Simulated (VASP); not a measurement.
Calculation: PBEsol GGA, VASP's PBE PAW potentials (set 64) (plane waves; VASP).

VASP input:

### INCAR
```
SYSTEM=Ge
PREC=Accurate; ENCUT=480; LREAL=.FALSE.
LASPH=.TRUE.
EDIFF=1E-7; NELM=100; ALGO=Normal
LMAXMIX=4
ISMEAR=1; SIGMA=0.1
GGA=PS
IBRION=2; NSW=30; ISIF=2
EDIFFG=-0.01
LWAVE=.FALSE.; LCHARG=.FALSE.
```

File POSCAR:
```
Ge
1
    0.0000000000     2.8602665764     2.8602665764
    2.8319471054     0.0283194711     2.8319471054
    2.8319471054     2.8319471054     0.0283194711
Ge
2
Direct
  0.0000000000   0.0000000000   0.0000000000
  0.2500000000   0.2500000000   0.2500000000
```

### KPOINTS
```
K-points
0
gamma
10 10 10
0 0 0
```

POTCAR, in this order: Ge_d (PBE.64 set). Program: vasp_std.

**Question.** Predict the energy per atom (σ→0), band gap (on the k-mesh).

**Answer.** 
```json
{
  "energy per atom (σ→0)": "-4.934 eV/atom",
  "band gap (on the k-mesh)": "none (metal, semimetal or under 0.01 eV)"
}
```

### OSZICAR
```
...
DAV:   4    -0.986711550411E+01    0.11429E-05   -0.64394E-06  8872   0.390E-02    0.200E-03
DAV:   5    -0.986711557091E+01   -0.66803E-07   -0.91542E-07  6554   0.118E-02
   2 F= -.98671156E+01 E0= -.98671399E+01  d E =-.134286E-02
       N       E                     dE             d eps       ncg     rms          rms(c)
DAV:   1    -0.986711800162E+01   -0.24975E-05   -0.18731E-03  6564   0.391E-01    0.277E-03
DAV:   2    -0.986712026948E+01   -0.22679E-05   -0.23570E-05  6536   0.585E-02    0.138E-03
DAV:   3    -0.986712030386E+01   -0.34381E-07   -0.50702E-07  6578   0.811E-03
   3 F= -.98671203E+01 E0= -.98671432E+01  d E =-.134759E-02
```

The compound is Ge in the diamond structure. This cell was strained or had an atom moved on purpose. Symmetry was kept, so distortions that lower it aren't found.
